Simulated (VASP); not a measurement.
Input:

```
K3IO
1.0
    5.27373     0.00000     0.00000
    0.00000     5.27373     0.00000
    0.00000     0.00000     5.27373
K I O
3 1 1
Direct
  0.50000   0.00000   0.00000
  0.00000   0.50000   0.00000
  0.00000   0.00000   0.50000
  0.50000   0.50000   0.50000
  0.00000   0.00000   0.00000
```

These are PBEsol GGA, VASP's PBE PAW potentials (set 64) (plane waves; VASP) values and carry that method's errors. Run with 520 eV cut-off, 5×5×5 Γ-centred mesh, tetrahedra with Blöchl corrections, potentials K_sv I O.

Unless said otherwise, spin-orbit coupling is left out, though it shifts the bands of the heavy elements here.

Problem. Predict the energy per atom (σ→0), band gap (on the k-mesh) with the smallest direct gap where there is one.

Solution. 
```json
{
 "band gap (on the k-mesh)": "1.08 eV",
 "smallest direct gap (on the k-mesh)": "1.08 eV",
 "energy per atom (σ→0)": "-321.5 kJ/mol of atoms"
}
```

The absolute energy has meaning only against runs of the same code, potentials and settings.

The structure comes from a computed database's K3IO entry (Pm-3m); how it stands against other phases isn't given here. It was relaxed first.
